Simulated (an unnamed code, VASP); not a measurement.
# TiSe2: VASP beside the unnamed code

One calculation is typed for both programs; each brings its own data sets. How far apart do they land? Of the first pair: The structure shown is the start of the unnamed-code relaxation below; VASP solves that cell, so the two are compared at the walk's first step.

Program: the unnamed code. Level of theory: plane waves, with VASP 6.6.1 beside it; PBE with D3(BJ). Results are calculated unless marked as measured.

## Step 1: The starting structure

The cell holds 6 atoms: 4 Se and 2 Ti. Cell: a = 3.536 Å, b = 3.536 Å, c = 42.258 Å, α = 90.0°, β = 90.0°, γ = 120.0°. As first built, before any earlier steps moved the atoms or strained the cell (in the runner's words): a layer of TiSe2 put 3.1 A above a layer of TiSe2 on their mean lattice constant, shifted by (0.000, 0.000) and turned by 180 degrees. Vacuum lies along c. The height across the vacuum is the one that the program set for its solve, not the one typed.

## Step 2: unnamed code: relaxation, PBE with D3(BJ)

The unnamed code runs on its default PAW (the set named soft_2) files.

The two programs are compared at the cell with which this relaxation starts, whose forces are those of its first step.

File input.yaml:

```yaml
crystal:
  lattice:
    - [3.536, 0.0, 0.0]
    - [-1.768, 3.06226583, 0.0]
    - [0.0, 0.0, 25.2288832]
  atoms:
    - { symbol: Se, position: [0.0, 0.0, 0.43856248] }
    - { symbol: Se, position: [0.66666667, 0.33333333, 0.31709687] }
    - { symbol: Se, position: [0.0, 0.0, 0.68290313] }
    - { symbol: Se, position: [0.33333333, 0.66666667, 0.56143752] }
    - { symbol: Ti, position: [0.33333333, 0.66666667, 0.37782968] }
    - { symbol: Ti, position: [0.66666667, 0.33333333, 0.62217032] }
  periodic: [true, true, false]
kpoints:
  mp_grid: { grid: [9, 9, 1] }
scf:
  occupations: { method: fermi_dirac, width: 0.05 }
hamiltonian:
  xc: pbe
  pseudopotentials: { kind: paw }
  dispersion: d3bj
output:
  forces: true
  stress: true
relax:
  f_tol: 0.02
  max_steps: 50
  cell: {}
```

Command:

```console
dft run input.yaml --threads 4 --pin off --max-ram 8192MiB --backend cpu --events-out ev --progress --plain --runs-dir out
```

Numbers of over 12 decimals in the logs are rounded to 6 here.

Output:

```text
Warning: crystal.periodic: the lattice vector that does not repeat stood 0.000° off the slab's normal, 25.229 Å along it as the deck builds it. The run solves the slab on a vector along the normal, 42.258 Å long, with every atom where it was (on the deck's vector they left 16.00 Å outside them, and the widest stretch free of ions among them is 3.10 Å). A fractional position that the run reports is one of the run's ce [...]
crystal.periodic: the lattice vector that does not repeat stood 0.000° off the slab's normal, 25.229 Å along it as the deck builds it. The run solves the slab on a vector along the normal, 42.258 Å long, with every atom where it was (on the deck's vector they left 16.00 Å outside them, and the widest stretch free of ions among them is 3.10 Å). A fractional position that the run reports is one of the run's cell, which [...]
Engine: dft, x86_64-unknown-linux-gnu
Pseudopotentials: kind: paw
Pseudopotential: Se, paw, valence charge 16, recommended cutoff 420 eV (normal), Se.paw
Pseudopotential: Ti, paw, valence charge 12, recommended cutoff 420 eV (normal), Ti.paw
Functional definition: PBE
  parameter kappa = 0.804
  parameter beta = 0.066725
  exchange = pbe_x(kappa = kappa, mu = beta*pi^2/3)
  correlation = pbe_c(beta = beta)
Crystal: 6 atoms, lattice volume = 457.574 Å³
Basis set: ecut = 420 eV, 8871 PW (Γ), exchange–correlation on 48×48×576 points (8 copies of the dense FFT grid, shifted against one another)
Bands: 53, of which v1, the nominal top of the filled ones, is band 44 counted from 1 (43 counted from 0)
Symmetry: 6 space group operations
Space group: P3m1 (ITA 156), of the structure as read, at distance tolerance 7.7e-5 Å
k-points: 12 of 81 (time reversal used)
Non-local potential: Se, projectors of the file, l = 0: 2, l = 1: 2, l = 2: 3, l = 3: 1
Non-local potential: Ti, projectors of the file, l = 0: 3, l = 1: 2, l = 2: 3, l = 3: 1
PAW form: soft (Blöchl's): semilocal exchange-correlation on the pseudo side does not see the compensation charge
PAW one-centre angular grid: Se, 590 points (default); XC on 64 Gauss nodes
PAW one-centre angular grid: Ti, 590 points (default); XC on 64 Gauss nodes
Initial density: superposition of atomic densities (neutral atoms: chi_scale 0, normalization atom), corrected by the library's trained network
Initial wavefunctions: pseudopotential atomic-orbital guess
Functional: x = pbe(κ = 0.804, μ = 0.219515), c = pbe(β = 0.066725)
[...]
SCF iter   8: F=—  HF=-26884.517241 eV  |F-HF|=—  |Δ(HF+E_count)|=   1.71e-7  Δρ=1.02e-6  dr2=4.82e-9  ethr=4.02e-11  ⟨swp⟩=3.2  Hψ=1379  notcnv=0  defer=3
SCF iter   9: F=—  HF=-26884.517241 eV  |F-HF|=—  |Δ(HF+E_count)|=   2.51e-8  Δρ=3.19e-7  dr2=3.63e-10  ethr=5.47e-12  ⟨swp⟩=3.1  Hψ=1194  notcnv=0  defer=3
SCF iter  10: F=—  HF=-26884.517241 eV  |F-HF|=—  |Δ(HF+E_count)|=   5.49e-9  Δρ=9.43e-8  dr2=4.19e-11  ethr=1.00e-12  ⟨swp⟩=3.3  Hψ=1146  notcnv=0  defer=3
SCF iter  11: F=-26884.517241 eV  HF=-26884.517241 eV  |F-HF|=4.07e-10  |Δ(HF+E_count)|=   1.22e-9  Δρ=3.24e-8  dr2=4.32e-12  ethr=1.00e-12  ⟨swp⟩=8.8  Hψ=3353  notcnv=0
SCF 3 converged in 11 iterations: F = -26884.517241 eV  dr2 = 4.32e-12
relax step   3: F+E_penalty+E_count = -26884.51724065 eV  Δ(F+E_penalty+E_count) = -2.842e-2 eV  max|allowed force component| = 6.676e-2 eV/Å  Δτ_max = 0.0581 Å  P = -0.589 N/m  Ω = 445.664 Å³  energy of the carried Pulay correction = +2.667e-4 eV  fix = [c, alpha, beta]  reactions: c -0.000 N/m  (11 SCF iters, accepted)
[...]
relax step   4: F+E_penalty+E_count = -26884.51886127 eV  Δ(F+E_penalty+E_count) = -1.621e-3 eV  max|allowed force component| = 3.723e-2 eV/Å  Δτ_max = 0.0283 Å  P = -0.125 N/m  Ω = 444.296 Å³  energy of the carried Pulay correction = +2.978e-4 eV  fix = [c, alpha, beta]  reactions: c -0.000 N/m  (6 SCF iters, dr2 threshold 2.79e-7 eV, accepted)
[...]
relax step   5: F+E_penalty+E_count = -26884.51898303 eV  Δ(F+E_penalty+E_count) = -1.218e-4 eV  max|allowed force component| = 1.365e-2 eV/Å  Δτ_max = 0.0038 Å  P = -0.013 N/m  Ω = 444.091 Å³  energy of the carried Pulay correction = +3.025e-4 eV  fix = [c, alpha, beta]  reactions: c -0.000 N/m  (5 SCF iters, dr2 threshold 8.66e-8 eV, accepted)
[...]
relax step   6: F+E_penalty+E_count = -26884.51865555 eV  Δ(F+E_penalty+E_count) = +3.275e-4 eV  max|allowed force component| = 1.365e-2 eV/Å  Δτ_max = 0.0000 Å  P = -0.009 N/m  Ω = 444.091 Å³  fix = [c, alpha, beta]  reactions: c -0.000 N/m  stress off target by 9.01e-3 N/m on what of the cell is left free  SCF on the basis re-selected at this cell (its energy is not comparable with the rows above)  (7 SCF iters)
basis re-selected at this cell: Δ(F+E_penalty+E_count) = +3.275e-4 eV, ΔP = +0.004 N/m vs the last step (what re-selecting the basis moved, of the pressure what is left beyond the Pulay correction that the steps carried, after the strain that the cell walked since its last selection, with what the two solves' SCF thresholds leave and, on support functions, any second-order correction that the steps lacked; it is no m [...]
SCF converged after 7 iterations
Free energy (F): -26884.518656 eV
Harris-Foulkes:  -26884.518656 eV  (|F-HF|=2.07e-10)
Internal energy: -26884.500821 eV  (E = F + TS)
E sigma→0 (E₀):  -26884.509738 eV
Entropy (-TS):   -0.017834 eV (-2.972 meV/atom)
Fermi energy:    -5.371551 eV
--- Per-component energies (eV) ---
  E_band       = -3157.229681
  E_kinetic    = 1020.279110
  E_local      = -459122.802128  (includes V_loc(G=0)·N_el)
  E_nonlocal   = -2370.292913
  E_hartree    = 228708.605878
  E_xc         = -614.432424
  E_vxc        = -640.080701  (∫ρ·V_xc dr)
  E_paw        = -9737.808166  (= ΣΔE_a)
  E_vpaw       = 538.457823  (= ΣTr[D̂ρ^β])
  E_aug_tail   = -0.002148  (compensation charges beyond the density's cutoff)
  E_ewald      = 215234.159703
  E_disp       = -2.207732  (pairwise vdW)
  E_smearing   = -0.017834  (= −TS)
  E_closure    = 0.000000  (closes the sum)
  Σ components = -26884.518656   (vs F -26884.518656, Δ=0.00e0)
--- Forces (eV/Å), atoms counted from 1 ---
  atom   1  Se    -0.00000000     0.00000000    -0.00562282
  atom   2  Se     0.00000000    -0.00000000     0.00087589
  atom   3  Se     0.00000000    -0.00000000     0.00386842
  atom   4  Se    -0.00000000     0.00000000     0.01102761
  atom   5  Ti    -0.00000000     0.00000000     0.00349599
  atom   6  Ti    -0.00000000     0.00000000    -0.01364525
  max |Σ_I F_I| component: 1.59e-7 eV/Å
--- 2D stress c σ (N/m, compression-positive) ---
       -0.009013      -0.000000      -0.000000
       -0.000000      -0.009013      -0.000000
       -0.000000      -0.000000      -0.000000
  P = ½ c Tr σ = -0.0090 N/m
--- Relaxed structure (5 steps of the walk, 4 accepted, 1 SCFs on fresh bases) ---
  F+E_penalty+E_count = -26884.51865555 eV   max|allowed force component| = 1.365e-2 eV/Å   (the final SCF, on the basis selected at the relaxed cell)
  cell:  # Å, volume = 444.0914 Å³
    - [3.483514, 0.0, 0]
    - [-1.741757, 3.016812, 0]
    - [0, 0, 42.257767]
  atoms:
    - { symbol: Se, position: [2.8326268267233512e-18, 0, 0.263681] }
    - { symbol: Se, position: [0.666667, 0.333333, 0.189813] }
    - { symbol: Se, position: [-7.248347949829208e-19, 0, 0.407236] }
    - { symbol: Se, position: [0.333333, 0.666667, 0.333405] }
    - { symbol: Ti, position: [0.333333, 0.666667, 0.226796] }
    - { symbol: Ti, position: [0.666667, 0.333333, 0.370140] }
```

It took 59 s on 4 threads of Intel Xeon Platinum 8175M at 2.50GHz (Skylake/Cascade Lake), shared host; peak memory 1 GiB.

In the SCF lines HF is the Harris–Foulkes energy and dr2 the Hartree energy of the density residual, in eV; the loop may stop once dr2 is under the threshold and the program's other checks hold. Hψ counts applications of the Hamiltonian.

## Step 3: VASP: single point, PBE with D3(BJ), start cell, pair 1

The same cell, functional, mesh and smearing now go to VASP, with its own data sets.

Lines of VASP's logs that name or quote its potential files are left out.

File INCAR:

```
SYSTEM = TiSe2
PREC = Accurate
ENCUT = 400
EDIFF = 1E-06
NELM = 120
ISMEAR = -1
SIGMA = 0.05
LREAL = .FALSE.
ALGO = Normal
GGA = PE
IVDW = 12
NBANDS = 30
LASPH = .TRUE.
LORBIT = 11
LWAVE = .FALSE.
LCHARG = .FALSE.
ISIF = 2
LDIPOL = .TRUE.
IDIPOL = 3
DIPOL = 0.5 0.5 0.299
LVHAR = .TRUE.
GGA_COMPAT = .FALSE.
NELMDL = -8
KPAR = 2
```

File POSCAR:

```
TiSe2
1.0
    3.5360000000      0.0000000000      0.0000000000
   -1.7680000000      3.0622660000      0.0000000000
    0.0000000000      0.0000000000     42.2577670000
Se Ti
4 2
Direct
    0.0000000000      0.0000000000      0.2618321503
    0.6666666122      0.3333332245      0.1893143100
    0.0000000000      0.0000000000      0.4077092621
    0.3333333878      0.6666667755      0.3351914454
    0.3333333878      0.6666667755      0.2255732301
    0.6666666122      0.3333332245      0.3714503419
```

File KPOINTS:

```
Automatic mesh
0
Gamma
9 9 1
0 0 0
```

PAW data sets: Se and Ti_sv (PBE family, release 64).

Command:

```console
mpirun -np 2 vasp_std
```

Output:

```text
[banner, memory and clock lines left out]
running    2 mpi-ranks, on    1 nodes
 distrk:  each k-point on    1 cores,    2 groups
 distr:  one band on    1 cores,    1 groups

 POSCAR found type information on POSCAR SeTi
 POSCAR found :  2 types and       6 ions
 LDA part: xc-table for (Slater+PW92), standard interpolation
 POSCAR, INCAR and KPOINTS ok, starting setup
 FFT: planning ... GRIDC
 FFT: planning ... GRID_SOFT
 FFT: planning ... GRID
 WAVECAR not read
 entering main loop
       N       E                     dE             d eps       ncg     rms          rms(c)
DAV:   1     0.403212010114E+03    0.40321E+03   -0.18968E+04   912   0.106E+03
DAV:   2     0.155071960659E+02   -0.38770E+03   -0.37736E+03   996   0.307E+02
DAV:   3    -0.365844945103E+02   -0.52092E+02   -0.51377E+02  1070   0.107E+02
DAV:   4    -0.421244836026E+02   -0.55400E+01   -0.55222E+01  1090   0.311E+01
DAV:   5    -0.426208530055E+02   -0.49637E+00   -0.49631E+00   968   0.624E+00
DAV:   6    -0.426261399389E+02   -0.52869E-02   -0.52868E-02  1010   0.101E+00
DAV:   7    -0.426263013978E+02   -0.16146E-03   -0.16146E-03  1028   0.150E-01
DAV:   8    -0.426263043204E+02   -0.29226E-05   -0.29227E-05   986   0.223E-02    0.174E+01
DAV:   9    -0.395115904747E+02    0.31147E+01   -0.62635E+01   934   0.522E+01    0.158E+01
DAV:  10    -0.375019327051E+02    0.20097E+01   -0.45499E+01   972   0.428E+01    0.786E+00
DAV:  11    -0.363688049104E+02    0.11331E+01   -0.62050E+00   934   0.169E+01    0.174E+00
DAV:  12    -0.364314596530E+02   -0.62655E-01   -0.52554E-01   984   0.358E+00    0.229E+00
DAV:  13    -0.364277171353E+02    0.37425E-02   -0.54526E-01   994   0.351E+00    0.202E+00
DAV:  14    -0.363759812573E+02    0.51736E-01   -0.51734E-01  1016   0.314E+00    0.619E-01
[...]
DAV:  26    -0.363709899082E+02   -0.36923E-04   -0.76768E-07   464   0.369E-03    0.196E-03
DAV:  27    -0.363710079003E+02   -0.17992E-04   -0.55482E-07   468   0.372E-03    0.903E-04
DAV:  28    -0.363710140956E+02   -0.61953E-05   -0.12309E-07   378   0.196E-03    0.508E-04
DAV:  29    -0.363710178477E+02   -0.37521E-05   -0.77260E-08   366   0.122E-03    0.381E-04
DAV:  30    -0.363710222015E+02   -0.43538E-05   -0.99585E-08   400   0.110E-03    0.171E-04
DAV:  31    -0.363710238561E+02   -0.16546E-05   -0.42736E-08   360   0.771E-04    0.159E-04
DAV:  32    -0.363710248978E+02   -0.10417E-05   -0.35163E-08   378   0.561E-04    0.131E-04
DAV:  33    -0.363710252524E+02   -0.35453E-06   -0.15008E-08   360   0.375E-04
   1 F= -.38497516E+02 E0= -.38491323E+02  d E =-.123867E-01
```

(Part 1 of 2 ends here.)

[Lines on the potential files, build, host, timing and source positions are cut from VASP's logs without a mark.]

[Logs are printed without paths, hosts, clocks, repeated set-up lines and the standing remarks that a program may print on its own settings, such as how far it seeks lower states.]

[Hosts, paths, dates, database ids (printed as entryN), source tags and the programs' standing remarks are cut or masked in the printed files.]

[VASP runs that did not converge can be left out without a line of their own.]
